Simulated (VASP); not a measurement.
VASP runs on AuZn (CsCl type) share one base input (PBE GGA, plane waves, VASP's PBE PAW potentials (set 64)) and change the settings named in each case.

**KPOINTS**
```
Automatic mesh
0
Gamma
10 11 10
0 0 0
```

**INCAR**
```
SYSTEM=AuZn
PREC=Accurate; ENCUT=400; LREAL=.FALSE.
LASPH=.TRUE.
EDIFF=1E-6; NELM=100; ALGO=Normal
LMAXMIX=6
ISMEAR=1; SIGMA=0.1
GGA=PE
ISIF=2
LWAVE=.FALSE.; LCHARG=.FALSE.
```

File POSCAR:
```
AuZn
1
    3.1545170000     0.0000000000     0.0000000000
    0.0000000000     3.0999130000     0.0000000000
    0.0000000000     0.0000000000     3.1546490000
Zn Au
1 1
Direct
  0.5000000000   0.5000000000   0.5000000000
  0.0200470000   0.0000000000   0.0000000000
```

POTCAR, in this order: Zn Au (PBE.64 set). Program: vasp_std.

```csv
change,E(σ→0) (eV/atom),pressure (GPa)
base run,-2.3559,6.24
"ENCUT = 520, POTCAR Zn_GW Au (PBE.64 set)",-2.3590,?
"ENCUT = 800, POTCAR Zn_sv_GW Au (PBE.64 set)",-2.3739,?
ENCUT = 520,-2.3565,6.53
ENCUT = 800,-2.3564,6.58
```

Task: Some entries are withheld; supply them.

Result: 
- ENCUT = 800, POTCAR Zn_sv_GW Au (PBE.64 set), pressure (GPa): 6.33
- ENCUT = 520, POTCAR Zn_GW Au (PBE.64 set), pressure (GPa): 6.17

Energies of different potentials or functionals have different zeros. Unless said otherwise, spin-orbit coupling is left out, though it shifts the bands of the heavy elements here. The base run's pressure lies -0.35 GPa from that at 800 eV (Pulay error).

Left out are runs that ran out of time, are held back, or changed the cell or the kind of run, fixed moments of cells without a moment, rows past the twelfth, gaps on odd meshes, pressures of charged cells and columns that move by less than the noise.

The compound is AuZn in the CsCl type structure. The cell was not relaxed at this level, it is distorted from the ideal structure. The electron count is odd and the run is not spin-polarised, which forces a metal.
